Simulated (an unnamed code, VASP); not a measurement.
## Hf3BiPt: VASP beside the unnamed code

```
Hf Bi Pt
1.0
     4.62939    0.00000    0.00000
     0.00000    4.62939    0.00000
     0.00000    0.00000    4.62939
Hf Bi Pt
3 1 1
Direct
  0.00000 0.50000 0.50000
  0.50000 0.00000 0.50000
  0.50000 0.50000 0.00000
  0.00000 0.00000 0.00000
  0.50000 0.50000 0.50000
```

Alike in both runs: task relaxation of cell and atoms; functional PBE; k mesh 4 × 4 × 4; occupations gaussian, width 0.1 eV; no spin polarisation.

|  | VASP | unnamed code |
| --- | --- | --- |
| version | VASP 6.6.1 | unnamed code |
| potentials or method | VASP PAW PBE potentials, release 64 (Hf_pv, Bi_d, Pt) | scalar-relativistic, plane waves, PAW |
| plane-wave cutoff (eV) | 600 | 420 |
| valence electrons in the cell | 55 | 111 |

|  | VASP | unnamed code | unnamed code less VASP |
| --- | --- | --- | --- |
| gap on the k mesh at the Fermi level, each at its own relaxed structure (eV) | none | none | - |
| relaxed volume (Å³/atom) | 26.39 | 26.59 | +0.202 |
| relaxed cell length with the largest relative difference (Å) | 5.091 | 5.104 | +0.0130 |
| energy change over the relaxation (meV/atom) | -818 | -858 | -40.1 |

A gap of «none» marks a metal or a gap that the smearing closes. The two sets of potentials don't hold the same shells in valence.

Caveats: the volume moved by over 15 % (VASP); spin-orbit coupling is left out, which moves the levels of the heavy elements.

Cost of the runs:

|  | VASP | unnamed code |
| --- | --- | --- |
| wall time | not given | 34 s |
| run on | 1 core | 1 thread |
| processor | Intel Xeon Platinum 8375C (Ice Lake) | Arm Neoverse V2 |
| launch command | `mpirun -np 1 vasp_std > vasp.out` | `dft run input.yaml --threads 1 --pin off --max-ram 2560MiB --backend cpu --events-out ev --progress --plain --runs-dir out` |

Each time is that of a single run on a host shared with other jobs, which can slow it. The unnamed code's time covers its whole relaxation, of 8 steps. The unnamed code was a development build. These times show the scale of the cost.
